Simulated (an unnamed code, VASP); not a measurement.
# Cross-check of AlAs (F-43m) between VASP and the unnamed code

Aim: how closely do two programs agree when they are given the same cell, functional and k mesh? The cell is taken from a series of runs on this material, whose earlier steps may have relaxed, scaled, displaced or heated it; both programs get it as it stands.

Method: plane waves, with VASP 6.6.1 beside it; PBEsol, in the unnamed code.

### 1. The structure

The structure is cubic, space group F-43m (No. 216). The conventional cell has a = 5.674 Å, b = 5.674 Å, c = 5.674 Å, α = 90.00°, β = 90.00°, γ = 90.00°. Nearest to Al lie 4 As at 2.46 Å. As has 4 Al at 2.46 Å nearest. Farther neighbours are not listed.

### 2. VASP: relaxation of cell and atoms, PBEsol

The relaxed volume is the usual yardstick between codes: in a stiff, nearly cubic crystal its relative difference is about their pressure difference at one cell divided by the bulk modulus.

Lines of VASP's logs that name or quote its potential files are left out.

INCAR

```
SYSTEM = AlAs
PREC = Accurate
ENCUT = 500
EDIFF = 1E-07
NELM = 120
ISMEAR = 0
SIGMA = 0.01
LREAL = .FALSE.
ALGO = Normal
GGA = PS
NBANDS = 10
LORBIT = 11
LWAVE = .FALSE.
LCHARG = .FALSE.
ISIF = 3
IBRION = 2
NSW = 80
EDIFFG = -0.005
LASPH = .TRUE.
GGA_COMPAT = .FALSE.
NELMIN = 4
EFERMI = MIDGAP
```

POSCAR

```
AlAs
1.0
    0.0000000000      2.8370490000      2.8370490000
    2.8370490000      0.0000000000      2.8370490000
    2.8370490000      2.8370490000      0.0000000000
Al As
1 1
Direct
    0.0000000000      0.0000000000      0.0000000000
    0.2500000881      0.2500000881      0.2500000881
```

KPOINTS

```
Automatic mesh
0
Gamma
8 8 8
0 0 0
```

PAW data sets: Al and As (PBE family, release 64).

Run with:

```
$ mpirun -np 1 vasp_std
```

Numbers of over 12 decimals in the logs are rounded to 6 here.

Log:

```text
[banner, memory and clock lines left out]
running    1 mpi-ranks, on    1 nodes
 distrk:  each k-point on    1 cores,    1 groups
 distr:  one band on    1 cores,    1 groups

 POSCAR found type information on POSCAR AlAs
 POSCAR found :  2 types and       2 ions
|                                                                             |
|               ----> ADVICE to this user running VASP <----                  |
|                                                                             |
|     You enforced a specific xc type in the INCAR file but a different       |
|     [... a line on the potential file left out ...]
|     I HOPE YOU KNOW WHAT YOU ARE DOING!                                     |
|                                                                             |

 LDA part: xc-table for (Slater+PW92), standard interpolation
 POSCAR, INCAR and KPOINTS ok, starting setup
 FFT: planning ... GRIDC
 FFT: planning ... GRID_SOFT
 FFT: planning ... GRID
 WAVECAR not read
 entering main loop
       N       E                     dE             d eps       ncg     rms          rms(c)
DAV:   1     0.135801746176E+02    0.13580E+02   -0.29994E+03   580   0.580E+02
DAV:   2    -0.942504690744E+01   -0.23005E+02   -0.22062E+02   788   0.905E+01
DAV:   3    -0.103236003893E+02   -0.89855E+00   -0.89743E+00   702   0.186E+01
DAV:   4    -0.103308308880E+02   -0.72305E-02   -0.72301E-02   682   0.197E+00
DAV:   5    -0.103309574361E+02   -0.12655E-03   -0.12655E-03   714   0.249E-01    0.325E+00
DAV:   6    -0.101128316385E+02    0.21813E+00   -0.36491E-01   626   0.232E+00    0.185E+00
DAV:   7    -0.100663482035E+02    0.46483E-01   -0.17634E-01   690   0.173E+00    0.651E-01
DAV:   8    -0.100645871210E+02    0.17611E-02   -0.11098E-02   622   0.526E-01    0.919E-02
DAV:   9    -0.100646116645E+02   -0.24544E-04   -0.48787E-04   656   0.129E-01    0.467E-02
DAV:  10    -0.100646598498E+02   -0.48185E-04   -0.60970E-05   662   0.461E-02    0.594E-03
DAV:  11    -0.100646615055E+02   -0.16556E-05   -0.50790E-06   706   0.115E-02    0.523E-03
DAV:  12    -0.100646614220E+02    0.83460E-07   -0.17193E-06   646   0.584E-03    0.316E-03
DAV:  13    -0.100646614291E+02   -0.70927E-08   -0.16238E-07   380   0.197E-03
   1 F= -.10064661E+02 E0= -.10064661E+02  d E =-.100647E+02
 curvature:   0.00 expect dE= 0.000E+00 dE for cont linesearch  0.000E+00
 trial: gam= 0.00000 g(F)=  0.234E-42 g(S)=  0.503E-03 ort = 0.000E+00 (trialstep = 0.100E+01)
 search vector abs. value=  0.503E-03
 bond charge predicted
       N       E                     dE             d eps       ncg     rms          rms(c)
DAV:   1    -0.100652415814E+02   -0.58016E-03   -0.10760E-02   628   0.485E-01    0.100E-01
DAV:   2    -0.100648813471E+02    0.36023E-03   -0.70711E-04   632   0.128E-01    0.483E-02
DAV:   3    -0.100647928640E+02    0.88483E-04   -0.32178E-04   632   0.759E-02    0.176E-02
DAV:   4    -0.100647871594E+02    0.57046E-05   -0.13793E-05   610   0.192E-02    0.103E-02
DAV:   5    -0.100647857666E+02    0.13928E-05   -0.16712E-06   676   0.641E-03    0.574E-03
DAV:   6    -0.100647857360E+02    0.30507E-07   -0.60837E-08   334   0.163E-03
   2 F= -.10064786E+02 E0= -.10064786E+02  d E =-.124307E-03
 trial-energy change:   -0.000124  1 .order   -0.000126   -0.000503    0.000251
 step:   0.6640(harm=  0.6673)  dis= 0.00000  next Energy=   -10.064828 (dE=-0.167E-03)
 bond charge predicted
       N       E                     dE             d eps       ncg     rms          rms(c)
DAV:   1    -0.100648772250E+02   -0.91458E-04   -0.12052E-03   632   0.163E-01    0.338E-02
DAV:   2    -0.100648373704E+02    0.39855E-04   -0.79086E-05   628   0.428E-02    0.163E-02
DAV:   3    -0.100648283707E+02    0.89997E-05   -0.36279E-05   634   0.255E-02    0.601E-03
DAV:   4    -0.100648279842E+02    0.38649E-06   -0.15461E-06   614   0.644E-03    0.347E-03
DAV:   5    -0.100648279941E+02   -0.99340E-08   -0.18177E-07   472   0.215E-03
   3 F= -.10064828E+02 E0= -.10064828E+02  d E =-.166565E-03
 curvature:  -0.33 expect dE=-0.184E-07 dE for cont linesearch -0.184E-07
 trial: gam=-0.01035 g(F)=  0.257E-40 g(S)=  0.550E-07 ort = 0.526E-05 (trialstep = 0.933E+00)
 search vector abs. value=  0.106E-09
 reached required accuracy - stopping structural energy minimisation
```

From OUTCAR (step 2):

```text
ion  position               nearest neighbor table
   1  0.000  0.000  0.000-   2 2.46   2 2.46   2 2.46   2 2.46
   2  0.250  0.250  0.250-   1 2.46   1 2.46   1 2.46   1 2.46

  LATTYP: Found a face centered cubic cell.
 ALAT       =     5.6740980000

 Subroutine GETGRP returns: Found 24 space group operations
 (whereof 24 operations were pure point group operations)

The static configuration has the point symmetry T_d .

 Found     29 irreducible k-points:

   k-points           NKPTS =     29   k-points in BZ     NKDIM =     29   number of bands    NBANDS=     10

   dimension x,y,z NGX =    30 NGY =   30 NGZ =   30
   dimension x,y,z NGXF=    60 NGYF=   60 NGZF=   60

   ENCUT  =  500.0 eV  36.75 Ry    6.06 a.u.   7.32  7.32  7.32*2*pi/ulx,y,z

   NELECT =       8.0000    total number of electrons

 k-points in reciprocal lattice and weights: Automatic mesh
   0.00000000  0.00000000  0.00000000       0.002
   0.12500000  0.00000000  0.00000000       0.016
   0.25000000  0.00000000  0.00000000       0.016
   0.37500000  0.00000000  0.00000000       0.016
   0.50000000  0.00000000  0.00000000       0.008
   0.12500000  0.12500000  0.00000000       0.012
   0.25000000  0.12500000  0.00000000       0.047
   0.37500000  0.12500000  0.00000000       0.047
   0.50000000  0.12500000  0.00000000       0.047
[...]
-0.37500000  0.50000000  0.12500000       0.023
  -0.25000000  0.50000000  0.25000000       0.012

 average (electrostatic) potential at core
       1 -76.0521       2 -49.5134

 E-fermi :   4.3778

 k-point     1 :       0.0000    0.0000    0.0000
  band No.  band energies     occupation
      1      -8.1166      2.00000
      2       3.7087      2.00000
      3       3.7087      2.00000
      4       3.7087      2.00000
      5       5.6026      0.00000
      6       7.9531      0.00000
      7       7.9531      0.00000
      8       7.9531      0.00000
      9      12.3595      0.00000
    ...

 k-point     2 :       0.1250    0.0000    0.0000
  band No.  band energies     occupation
      1      -7.9653      2.00000
      2       2.2658      2.00000
      3       3.5488      2.00000
      4       3.5488      2.00000
      5       6.3808      0.00000
      6       8.2327      0.00000
      7       8.2327      0.00000
      8       8.3258      0.00000
      9      12.0546      0.00000
    ...

 k-point     3 :       0.2500    0.0000    0.0000
  band No.  band energies     occupation
      1      -7.5458      2.00000
      2       0.3187      2.00000
      3       3.2335      2.00000
      4       3.2335      2.00000
      5       6.2210      0.00000
      6       8.5682      0.00000
      7       8.5682      0.00000
      8      10.0237      0.00000
      9      11.9431      0.00000
    ...

  Total        0.0008720      0.0008720      0.0008720     -0.0000000      0.0000000     -0.0000000
  in kB        0.0304697      0.0304697      0.0304697     -0.0000000      0.0000000     -0.0000000
  external PRESSURE =       0.0304697 kB  Pullay stress =       0.0000000 kB

  energy-cutoff  :      500.00
  volume of cell :       45.85
      direct lattice vectors                 reciprocal lattice vectors
     0.000000000  2.840838281  2.840838281    -0.176004387  0.176004387  0.176004387
     2.840838281 -0.000000000  2.840838281     0.176004387 -0.176004387  0.176004387
     2.840838281  2.840838281 -0.000000000     0.176004387  0.176004387 -0.176004387

 POSITION                                       TOTAL-FORCE (eV/Angst)
 -----------------------------------------------------------------------------------
      0.00000     -0.00000      0.00000         0.000000      0.000000      0.000000
      1.42042      1.42042      1.42042        -0.000000     -0.000000     -0.000000
 -----------------------------------------------------------------------------------
    total drift:                               -0.000111     -0.000111     -0.000111

  FREE ENERGIE OF THE ION-ELECTRON SYSTEM (eV)
  ---------------------------------------------------
  free  energy   TOTEN  =       -10.0648279941 eV

  energy  without entropy=      -10.0648279941  energy(sigma->0) =      -10.06482799

 reached required accuracy - stopping structural energy minimisation

 total charge
# of ion       s       p       d       tot
------------------------------------------
    1        0.402   0.364   0.000   0.766
    2        1.197   1.674   0.024   2.895
--------------------------------------------------
tot          1.600   2.038   0.024   3.661

[... 3 further parts left out ...]
```

CONTCAR:

```
AlAs
   1.00000000000000
     0.0000000000000000    2.8408382810239261    2.8408382810239261
     2.8408382810239261   -0.0000000000000000    2.8408382810239261
     2.8408382810239261    2.8408382810239261   -0.0000000000000000
  Al              As
     1     1
Direct
     0.0000000000000000    0.0000000000000000    0.0000000000000000
     0.2500000881000020    0.2500000881000020    0.2500000881000020
```

The gap is read on the k-mesh alone, so it is an upper bound where the band edges lie off the mesh. The PAW data sets were made with PBE, which is usual practice but a small mismatch for other functionals. The run keeps the 24 symmetry operations of its start, so it cannot find a distortion of lower symmetry.

### 3. The unnamed code: relaxation of cell and atoms, PBEsol

The unnamed code runs on its default PAW (the set named soft_2) files.

The same cell, functional and mesh now go to the unnamed code.

input.yaml

```yaml
crystal:
  lattice:
    - [0.0, 2.8370493, 2.8370493]
    - [2.8370493, 0.0, 2.8370493]
    - [2.8370493, 2.8370493, 0.0]
  atoms:
    - { symbol: Al, position: [0.0, 0.0, 0.0] }
    - { symbol: As, position: [0.25, 0.25, 0.25] }
basis:
  ecutwfc: 420
  xc_grid: 2
hamiltonian:
  xc: pbesol
kpoints:
  mp_grid: { grid: [8, 8, 8] }
scf:
  occupations: { method: fixed }
  max_iter: 100
relax:
  f_tol: 0.005
  max_steps: 60
  cell: {}
output:
  forces: true
  stress: true
checkpoint:
  write: "../cell.run"
  compress: false
  write_wavefunctions: false
  write_every: 100000
```

Run with:

```
$ dft run input.yaml --threads 4 --pin off --max-ram 7536MiB --backend cpu --events-out ev --progress --plain --runs-dir out
```

Log:

```text
Engine: dft, aarch64-unknown-linux-gnu
Pseudopotentials: kind: paw
Pseudopotential: Al, paw, valence charge 3, recommended cutoff 420 eV (normal), Al.paw
Pseudopotential: As, paw, valence charge 15, recommended cutoff 420 eV (normal), As.paw
Functional definition: PBEsol
  exchange = pbesol_x
  correlation = pbesol_c
Crystal: 2 atoms, lattice volume = 45.670 Å³
Basis set: ecut = 420 eV, 893 PW (Γ), exchange–correlation on 54×54×54 points (8 copies of the dense FFT grid, shifted against one another)
Bands: 13, of which v1, the nominal top of the filled ones, is band 9 counted from 1 (8 counted from 0)
Symmetry: 24 space group operations
Space group: F-43m (ITA 216), of the structure as read, at distance tolerance 3.6e-5 Å
k-points: 29 of 512 (time reversal used)
Non-local potential: Al, projectors of the file, l = 0: 2, l = 1: 2, l = 2: 1
Non-local potential: As, projectors of the file, l = 0: 2, l = 1: 2, l = 2: 3, l = 3: 1
PAW form: soft (Blöchl's): semilocal exchange-correlation on the pseudo side does not see the compensation charge
PAW frozen core: Al, regenerated for the run's functional, and the local potential with it (the file was generated under x = pbe(κ = 0.804, μ = 0.219515), c = pbe(β = 0.066725))
PAW frozen core: As, regenerated for the run's functional, and the local potential with it (the file was generated under x = pbe(κ = 0.804, μ = 0.219515), c = pbe(β = 0.066725))
PAW one-centre angular grid: Al, 110 points (default); XC on 64 Gauss nodes
PAW one-centre angular grid: As, 590 points (default); XC on 64 Gauss nodes
Initial density: superposition of atomic densities (neutral atoms: chi_scale 0, normalization atom), corrected by the library's trained network
Initial wavefunctions: pseudopotential atomic-orbital guess
Functional: x = pbesol(κ = 0.804, μ = 0.123457), c = pbesol(β = 0.046)
SCF iter   1: F=—  HF=-5338.444007 eV  |F-HF|=—  |Δ(HF+E_count)|=         —  Δρ=2.73e-3  dr2=6.03e-3  ethr=1.77e-3  ⟨swp⟩=4.8  Hψ=1950  notcnv=0  defer=49
preconditioner: auto → none  [insulator: Δε(μ)=1.303 eV  Ē_g=9.820 eV  n_scr=14 (ndim 8)  ℏωp=15.5 eV  f_vac=0.006  ε∞_Penn≈3.5]
SCF iter   2: F=—  HF=-5338.442129 eV  |F-HF|=—  |Δ(HF+E_count)|=   1.88e-3  Δρ=1.11e-3  dr2=5.72e-4  ethr=3.35e-5  ⟨swp⟩=2.7  Hψ=781  notcnv=0  defer=52
SCF iter   3: F=—  HF=-5338.442125 eV  |F-HF|=—  |Δ(HF+E_count)|=   3.48e-6  Δρ=3.52e-4  dr2=5.42e-5  ethr=3.18e-6  ⟨swp⟩=3.0  Hψ=550  notcnv=0  defer=52
SCF iter   4: F=—  HF=-5338.442105 eV  |F-HF|=—  |Δ(HF+E_count)|=   2.01e-5  Δρ=8.19e-5  dr2=1.70e-6  ethr=3.01e-7  ⟨swp⟩=2.6  Hψ=584  notcnv=0
SCF iter   5: F=—  HF=-5338.442106 eV  |F-HF|=—  |Δ(HF+E_count)|=   8.00e-7  Δρ=1.07e-5  dr2=2.91e-8  ethr=9.45e-9  ⟨swp⟩=2.0  Hψ=622  notcnv=0
SCF iter   6: F=-5338.442106 eV  HF=-5338.442106 eV  |F-HF|=6.56e-9  |Δ(HF+E_count)|=   9.77e-8  Δρ=3.25e-6  dr2=3.14e-9  ethr=1.62e-10  ⟨swp⟩=4.0  Hψ=1104  notcnv=0
SCF 1 converged in 6 iterations: F = -5338.442106 eV  dr2 = 3.14e-9
  greatest PAW one-centre occupation: 0.999 electrons in one spin orbital (limit 2), on the As atom at site 1 (counted from 0), in its partial waves of l = 2
relax step   1: F+E_penalty+E_count = -5338.44210565 eV  Δ(F+E_penalty+E_count) = +0.000e0 eV  max|allowed force component| = 9.772e-17 eV/Å  Δτ_max = 0.0000 Å  P = +0.022 GPa  Ω = 45.670 Å³  (6 SCF iters, dr2 threshold 1.00e-7 eV, accepted)
Initial density: handed on by an earlier stage of this run
Initial wavefunctions: pseudopotential atomic-orbital guess (no wavefunctions were taken with the density)
iter 1 solved again at ethr=5.59e-8 eV; its pass at ethr=3.10e-3 eV (dr2=1.01e-5 eV) is discarded
SCF iter   1: F=—  HF=-5338.442135 eV  |F-HF|=—  |Δ(HF+E_count)|=         —  Δρ=3.23e-6  dr2=2.90e-9  ethr=5.59e-8  ⟨swp⟩=2.4  Hψ=2882  notcnv=0  defer=52
preconditioner: auto → none  [insulator: Δε(μ)=1.343 eV  Ē_g=9.838 eV  n_scr=14 (ndim 8)  ℏωp=15.5 eV  f_vac=0.001  ε∞_Penn≈3.5]
SCF iter   2: F=—  HF=-5338.442106 eV  |F-HF|=—  |Δ(HF+E_count)|=   2.92e-5  Δρ=1.40e-6  dr2=5.06e-10  ethr=1.61e-11  ⟨swp⟩=2.3  Hψ=657  notcnv=0  defer=18
SCF iter   3: F=—  HF=-5338.442106 eV  |F-HF|=—  |Δ(HF+E_count)|=  4.31e-10  Δρ=6.96e-7  dr2=1.27e-10  ethr=2.81e-12  ⟨swp⟩=1.9  Hψ=414  notcnv=0  defer=18
SCF iter   4: F=-5338.442106 eV  HF=-5338.442106 eV  |F-HF|=2.73e-12  |Δ(HF+E_count)|=  1.86e-10  Δρ=6.13e-8  dr2=2.50e-12  ethr=1.00e-12  ⟨swp⟩=4.0  Hψ=1562  notcnv=0
SCF 2 converged in 4 iterations: F = -5338.442106 eV  dr2 = 2.50e-12
relax step   2: F+E_penalty+E_count = -5338.44210565 eV  Δ(F+E_penalty+E_count) = -4.623e-9 eV  max|allowed force component| = 9.772e-17 eV/Å  Δτ_max = 0.0000 Å  P = +0.022 GPa  Ω = 45.670 Å³  stress off target by 2.19e-2 GPa  SCF on the basis re-selected at this cell (its energy is not comparable with the rows above)  (4 SCF iters)
basis re-selected at this cell: Δ(F+E_penalty+E_count) = -4.623e-9 eV, ΔP = -0.000 GPa vs the last step (what re-selecting the basis moved, of the pressure what is left beyond the Pulay correction that the steps carried, after the strain that the cell walked since its last selection, with what the two solves' SCF thresholds leave and, on support functions, any second-order correction that the steps lacked; it is no m [...]
SCF converged after 4 iterations
Free energy (F): -5338.442106 eV
Harris-Foulkes:  -5338.442106 eV  (|F-HF|=2.73e-12)
Internal energy: -5338.442106 eV  (E = F + TS)
E sigma→0 (E₀):  -5338.442106 eV
Fermi energy:    6.196266 eV
--- Per-component energies (eV) ---
  E_band       = -269.755947
  E_kinetic    = 126.541076
  E_local      = -2121.432795  (includes V_loc(G=0)·N_el)
  E_nonlocal   = -657.651173
  E_hartree    = 1132.219943
  E_xc         = -117.933292
  E_vxc        = -108.273289  (∫ρ·V_xc dr)
  E_paw        = -2248.248648  (= ΣΔE_a)
  E_vpaw       = 226.620403  (= ΣTr[D̂ρ^β])
  E_aug_tail   = 0.000005  (compensation charges beyond the density's cutoff)
  E_ewald      = -1452.922789
  E_core_change = 0.985568  (= ΣΔE_core)
  E_smearing   = -0.000000  (= −TS)
  E_closure    = 0.000000  (closes the sum)
  Σ components = -5338.442106   (vs F -5338.442106, Δ=0.00e0)
--- Forces (eV/Å), atoms counted from 1 ---
  atom   1  Al     0.00000000    -0.00000000     0.00000000
  atom   2  As    -0.00000000     0.00000000    -0.00000000
  max |Σ_I F_I| component: 1.75e-16 eV/Å
--- Stress (GPa, compression-positive) ---
        0.021928      -0.000000      -0.000000
       -0.000000       0.021928       0.000000
       -0.000000       0.000000       0.021928
  P = ⅓ Tr σ = 0.0219 GPa (0.219 kbar)
--- Relaxed structure (1 steps of the walk, 1 accepted, 1 SCFs on fresh bases) ---
  F+E_penalty+E_count = -5338.44210565 eV   max|allowed force component| = 9.772e-17 eV/Å   (the final SCF, on the basis selected at the relaxed cell)
  cell:  # Å, volume = 45.6700 Å³
    - [0.0, 2.8370493, 2.8370493]
    - [2.8370493, 0.0, 2.8370493]
    - [2.8370493, 2.8370493, 0.0]
  atoms:
    - { symbol: Al, position: [0.0, 0.0, 0.0] }
    - { symbol: As, position: [0.250000, 0.250000, 0.250000] }
```

It took 1.5 s on 4 threads of Arm Neoverse V1, shared host; peak memory 0.32 GiB.

The column dr2 measures how far the density is from self-consistency, as an energy; F and HF (Harris–Foulkes) agree once it is small.

### 4. Side by side

Known differences besides the potentials themselves: fixed occupations in the unnamed code, narrow Gaussian smearing in VASP; the data sets hold 18 valence electrons in the unnamed code (on its default PAW (the set named soft_2) files) and 8 in VASP; the cutoff is 420 eV in the unnamed code and 500 eV in VASP; the unnamed code makes its cores anew for this functional, VASP keeps those of its PBE data sets; the unnamed code adds a Pulay correction to the stress that steers its cell, VASP none. Total energies have different zeros and are not compared.

Compared:

| quantity | unnamed code | VASP | difference |
| --- | --- | --- | --- |
| volume (Å³) | 45.67 | 45.85 | -0.40 % |
| edge a after relaxation, in the typed setting (Å) | 4.012 | 4.018 | -0.13 % |

### 5. What came out

| Quantity | Value |
| --- | --- |
| difference in volume (relaxation of cell and atoms, PBEsol) | -0.40 % |

What this shows: The difference in volume is -0.40 % (relaxation of cell and atoms, PBEsol), within the 1.2 % picked in this series as the mark of a large difference, as far as the stopping tolerances let one tell. The data sets hold unlike numbers of valence electrons (18 in the unnamed code and 8 in VASP), so part of the differences may come from the potentials. Such differences can come from data sets, numerical settings and the points named under the comparisons, not from the functional's error against experiment.

[Lines on the potential files, build, host, timing and source positions are cut from VASP's logs without a mark.]

[Logs are printed without paths, hosts, clocks, repeated set-up lines and the standing remarks that a program may print on its own settings, such as how far it seeks lower states.]

[Hosts, paths, dates, database ids (printed as entryN), source tags and the programs' standing remarks are cut or masked in the printed files.]

[VASP runs that did not converge can be left out without a line of their own.]
